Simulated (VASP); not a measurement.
# YRu5 (P1) in VASP: single point with PBE

Aim: the single point of YRu5 with PBE.

Program: VASP 6.6.1. These are calculated values, not measurements. Logs are shortened: lines on timing, memory, paths and dates and some standing lists are left out, and cuts for length are marked.

### Step 1. The crystal as given

The typed cell holds 6 atoms: a = 5.333 Å, b = 5.319 Å, c = 4.302 Å, α = 90.59°, β = 89.64°, γ = 119.95°.

The cell was built by a generator and needn't be a form met in nature.

### Step 2. Single point, PBE

File INCAR:

```
ALGO = Fast
EDIFF = 1E-7
ENCUT = 520
GGA = PE
ISIF = 2
ISMEAR = -1
LASPH = T
LCHARG = F
LREAL = F
LWAVE = F
NBANDS = 50
NELM = 100
PREC = Accurate
SIGMA = 0.1
```

File KPOINTS:

```
Automatic mesh
0
Gamma
  4 4 4
  0.5 0 0.5
```

File POSCAR:

```
YRu5
1.0
    5.3326480000      0.0062610000      0.0169620000
   -2.6609020000      4.6056510000     -0.0276770000
    0.0136530000     -0.0178420000      4.3022440000
Ru Y
5 1
Direct
    0.3277740000      0.6613160000      0.9863380000
    0.6718610000      0.3369830000      0.9726630000
    0.4697800000      0.9973080000      0.4614900000
    0.5075440000      0.5144230000      0.5378780000
    0.9956490000      0.5167840000      0.4582740000
    0.9633580000      0.9995240000      0.0031010000
```

Potentials or basis: VASP PAW PBE potentials, release 64 (Ru_pv, Y_sv).

On the command line:

```bash
cat potpaw_PBE.64/Ru_pv/POTCAR potpaw_PBE.64/Y_sv/POTCAR > POTCAR
mpirun -np 1 vasp_std > vasp.out
```

OUTCAR:

```text
EDIFF = 1E-7
   ENCUT = 520
   GGA = PE
   ISIF = 2
   ISMEAR = -1
   LASPH = T
   LREAL = F
   NELM = 100
   PREC = Accurate

 ion  position               nearest neighbor table
   1  0.328  0.661  0.986-   4 2.44   5 2.55   3 2.56   5 2.75   3 2.75   4 2.82   6 2.94   2 3.03
                             6 3.06   2 3.08   2 3.12   6 3.24
   2  0.672  0.337  0.973-   4 2.46   5 2.57   3 2.64   5 2.67   3 2.70   4 2.88   6 2.91   1 3.03
                             6 3.06   1 3.08   1 3.12   6 3.28
   3  0.470  0.997  0.461-   5 2.54   1 2.56   2 2.64   4 2.67   2 2.70   4 2.70   1 2.75   5 2.79
                             6 3.27   6 3.36   6 3.52   6 3.56
   4  0.508  0.514  0.538-   1 2.44   2 2.46   5 2.62   3 2.67   3 2.70   5 2.76   1 2.82   2 2.88
                             6 3.20   6 3.41   6 3.47   6 3.64
   5  0.996  0.517  0.458-   3 2.54   1 2.55   2 2.57   4 2.62   2 2.67   1 2.75   4 2.76   3 2.79
                             6 3.29   6 3.32   6 3.53   6 3.57
   6  0.963  1.000  0.003-   2 2.91   1 2.94   1 3.06   2 3.06   4 3.20   1 3.24   3 3.27   2 3.28
                             5 3.29   5 3.32   3 3.36   4 3.41   4 3.47   3 3.52   5 3.53   3 3.56

  LATTYP: Found a triclinic cell.
 ALAT       =     5.3191340088
 B/A-ratio  =     1.0020282410
 C/A-ratio  =     0.8088351699
 COS(alpha) =     0.0040079880
 COS(beta)  =     0.0103815366
 COS(gamma) =     0.4984696392

  Lattice vectors:

 A1 = (  -2.6609020000,   4.6056510000,  -0.0276770000)
 A2 = (   2.6717460000,   4.6119120000,  -0.0107150000)
 A3 = (  -0.0136530000,   0.0178420000,  -4.3022440000)

Analysis of symmetry for initial positions (statically):
=====================================================================
 Subroutine PRICEL returns:
 Original cell was already a primitive cell.

 Routine SETGRP: Setting up the symmetry group for a
 triclinic supercell.

 Subroutine GETGRP returns: Found  1 space group operations
 (whereof  1 operations were pure point group operations)
 out of a pool of  2 trial point group operations.

The static configuration has the point symmetry C_1 .

Analysis of symmetry for dynamics (positions and initial velocities):
=====================================================================
 Subroutine PRICEL returns:
 Original cell was already a primitive cell.

 Routine SETGRP: Setting up the symmetry group for a
 triclinic supercell.

 Subroutine GETGRP returns: Found  1 space group operations
 (whereof  1 operations were pure point group operations)
 out of a pool of  2 trial point group operations.

[... 113 lines left out ...]
   NFREE  =      0    steps in history (QN), initial steepest desc. (CG)
   ISIF   =      2    stress and relaxation
   ISYM   =      2    0-nonsym 1-usesym 2-fastsym
   POTIM  = 0.5000    time-step for ionic-motion
   TEBEG  =    0.0;   TEEND  =   0.0 temperature during run
   PSTRESS=    0.0 pullay stress
   NELECT =      81.0000    total number of electrons
   NUPDOWN=      -1.0000    fix difference up-down
   EMIN   =  10.00;   EMAX   =-10.00  energy-range for DOS
   EFERMI =   0.00;   METHOD = LEGACY
   ISMEAR =    -1;   SIGMA  =   0.10  broadening in eV -4-tet -1-fermi 0-gaus
   EFERMI_NEDOS =   21; number of points for ismear=-14 and -15
   IALGO  =     68    algorithm
   IMIX   =      4    mixing-type and parameters
     AMIX     =   0.40;   BMIX     =  1.00
     AMIX_MAG =   1.60;   BMIX_MAG =  1.00
  volume/ion in A,a.u.               =      17.62       118.92
  Fermi-wavevector in a.u.,A,eV,Ry     =   1.497957  2.830728 30.529770  2.243875
  Thomas-Fermi vector in A             =   2.609778
   LORBIT       =      0    0 simple, 1 ext, 2 COOP (PROOUT), +10 PAW based schemes
   GGA     = PE    functional components
   LHFCALC =     F    Hartree Fock is set to
   AEXX    =    0.0000 exact exchange contribution
   IVDW    =     0    specifies the selected vdW correction
   LEPSILON=     F    determine dielectric tensor
   LRPA    =     F    only Hartree local field effects (RPA)
 non-spin polarized calculation
 RMM-DIIS sequential band-by-band and
  energy-cutoff  :      520.00
  volume of cell :      105.73
 maximum number of plane-waves:      2861
   NGX = 19   NGY = 19   NGZ = 15

 number of electron      81.0000000 magnetization

 Free energy of the ion-electron system (eV)
  ---------------------------------------------------
  ext. energy  EPLUGINS =         0.00000000
  ---------------------------------------------------
  free energy    TOTEN  =       -51.54606422 eV

  energy without entropy =      -51.21669287  energy(sigma->0) =      -51.38137854

 E-fermi :   8.6689     XC(G=0): -12.3439

 val. band max:        8.6685679370   @ k =  -0.1250  -0.0000   0.3750
 cond. band min:       8.6786319233   @ k =   0.1250   0.2500   0.1250
 fundamental gap:      0.0100639863
 Fermi energy:         8.6689266062

 k-point     1 :       0.1250    0.0000    0.1250
  band No.  band energies     occupation
      1     -34.6354      2.00000
      2     -34.5903      2.00000
      3     -34.2937      2.00000
      4     -34.1536      2.00000
      5     -34.1162      2.00000
      6     -34.0552      2.00000
[... 1261 lines left out ...]
     49      11.2857      0.00000
     50      11.6497      0.00000

 [... further k-points ...]

------------------------ aborting loop because EDIFF is reached ----------------------------------------

  FORCE on cell =-STRESS in cart. coord.  units (eV):
  Direction    XX          YY          ZZ          XY          YZ          ZX
  --------------------------------------------------------------------------------------
  -------------------------------------------------------------------------------------
  Total       -3.4387070     -3.7819253     -1.8347233     -0.1483927      0.3170514     -0.3352684
  in kB      -52.1067729    -57.3075643    -27.8015872     -2.2485968      4.8042835     -5.0803270
  external PRESSURE =     -45.7386415 kB  Pullay stress =       0.0000000 kB

 VOLUME and BASIS-vectors are now :
 -----------------------------------------------------------------------------
  energy-cutoff  :      520.00
  volume of cell :      105.73
      direct lattice vectors                 reciprocal lattice vectors
     5.332648000  0.006261000  0.016962000     0.187397445  0.108267475 -0.000145698
    -2.660902000  4.605651000 -0.027677000    -0.000257620  0.216981145  0.000900668
     0.013653000 -0.017842000  4.302244000    -0.000740489  0.000969019  0.232443209

 POSITION                                       TOTAL-FORCE (eV/Angst)
 -----------------------------------------------------------------------------------
      0.00167      3.03024      4.23072        -0.585655     -0.000673     -0.070588
      2.69940      1.53888      4.18670         0.049263     -0.280443      0.509674
     -0.14227      4.58796      1.96581        -0.295431      0.078290      0.371368
      1.34507      2.36283      2.30845         0.102818     -0.247098     -1.240849
      3.94059      2.37818      1.97419        -0.203493      0.370129      0.528362
      2.47766      4.60943      0.00202         0.932499      0.079794     -0.097966
 -----------------------------------------------------------------------------------
    total drift:                               -0.000134      0.000147     -0.000761

  FREE ENERGIE OF THE ION-ELECTRON SYSTEM (eV)
  ---------------------------------------------------
  free  energy   TOTEN  =       -51.5460642192 eV

  energy  without entropy=      -51.2166928668  energy(sigma->0) =      -51.38137854
```

stdout:

```text
[... 19 lines left out ...]
```

Run time: 4.2 min. Hardware: 1 thread of Intel Xeon Platinum 8259CL at 2.50GHz (Skylake/Cascade Lake), shared host; peak memory 0.32 GiB.

What came out:

- Free energy: -51.5461 eV
- Pressure: -4.6 GPa
- Largest force: 1.269 eV/Å
- Band gap on the k mesh: none (metal or under the smearing width)

Forces in eV/Å, atoms in the order of the input:
```
Ru  -0.586 -0.001 -0.071
Ru   0.049 -0.280  0.510
Ru  -0.295  0.078  0.371
Ru   0.103 -0.247 -1.241
Ru  -0.203  0.370  0.528
Y    0.932  0.080 -0.098
```

Caveat: the k mesh is coarse (spacing up to 0.37 Å⁻¹), so the values aren't converged; forces of over 1 eV/Å show positions far from the minimum, so gaps and moduli don't describe the material at rest.
